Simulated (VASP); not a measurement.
# BH₃, molecular dynamics at constant energy: which settings are enough?

BH₃, molecule in box, 4 atoms in the cell. PBE, molecular dynamics; PAW potentials B, H (PBE set). VASP 6.6.1.

Wanted: spread of the conserved energy within 1 meV/atom.

Ensemble: NVE; Temperature set (K): 600; Hydrogen mass (amu): natural.

POSCAR:
```
BH3
1.0
   11.0000000000      0.0000000000      0.0000000000
    0.0000000000     11.0000000000      0.0000000000
    0.0000000000      0.0000000000     11.0000000000
B H
1 3
Direct
    0.4880000000      0.5199409100      0.5052681800
    0.5760272700      0.5560136400      0.5574409100
    0.4616272700      0.4147863600      0.5096409100
    0.4263363600      0.5890318200      0.4487409100
```

## Time step (fs)

| Time step (fs) | Spread of the conserved energy (meV/atom) | Time (s) |
|---|---|---|
| 3 | 16.8 | 22 |
| 2 | 3.9 | 27 |
| 1.5 | 2.2 | 33 |
| 1 | 0.9 | 41 |
| 0.75 | 0.5 | 48 |
| 0.5 | 0.2 | 56 |
| 0.25 (reference) | 0.1 | 95 |

## Question

The rows run from the loosest to the tightest. For each series: choose the loosest value from which every tighter one stays within the tolerance.

## Answer

- Time step (fs): 1

## All choices together

| Input | Spread of the conserved energy (meV/atom) | Time (s) |
|---|---|---|
| chosen settings | 0.9 | 41 |
| reference settings throughout | 0.1 | 95 |

The tolerance is met.

## The input

INCAR:
```
SYSTEM = BH3
GGA = PE ; PREC = Normal
ENCUT = 320 ; EDIFF = 1E-6
NELMIN = 4 ; NELM = 60
ALGO = Normal ; LREAL = Auto
LASPH = .True. ; ISMEAR = 0
SIGMA = 0.05 ; ISYM = 0
LWAVE = .False. ; LCHARG = .False.
IBRION = 0 ; NSW = 40
POTIM = 1.0 ; TEBEG = 600
MDALGO = 1 ; ANDERSEN_PROB = 0.0
ISIF = 0 ; RANDOM_SEED = 109041 0 0
NCORE = 4
```

KPOINTS:
```
k-points
0
Gamma
  1 1 1
```

Commands:
```
cat potpaw_PBE.64/B/POTCAR potpaw_PBE.64/H/POTCAR > POTCAR
mpirun -np 4 vasp_gam > vasp.out
```

Limits: 40 fs of 4 atoms are too short for converged averages.

The chosen input took VASP 6.6.1 41 s on 4 cores (Intel Xeon 6975P-C (Granite Rapids)), a shared host.

## An input that fails: time step far too long

It runs to its end, but gives no usable result.

Changed tags against the starting input:
```
- NSW = 80
- POTIM = 0.5
+ NSW = 20
+ POTIM = 5
```
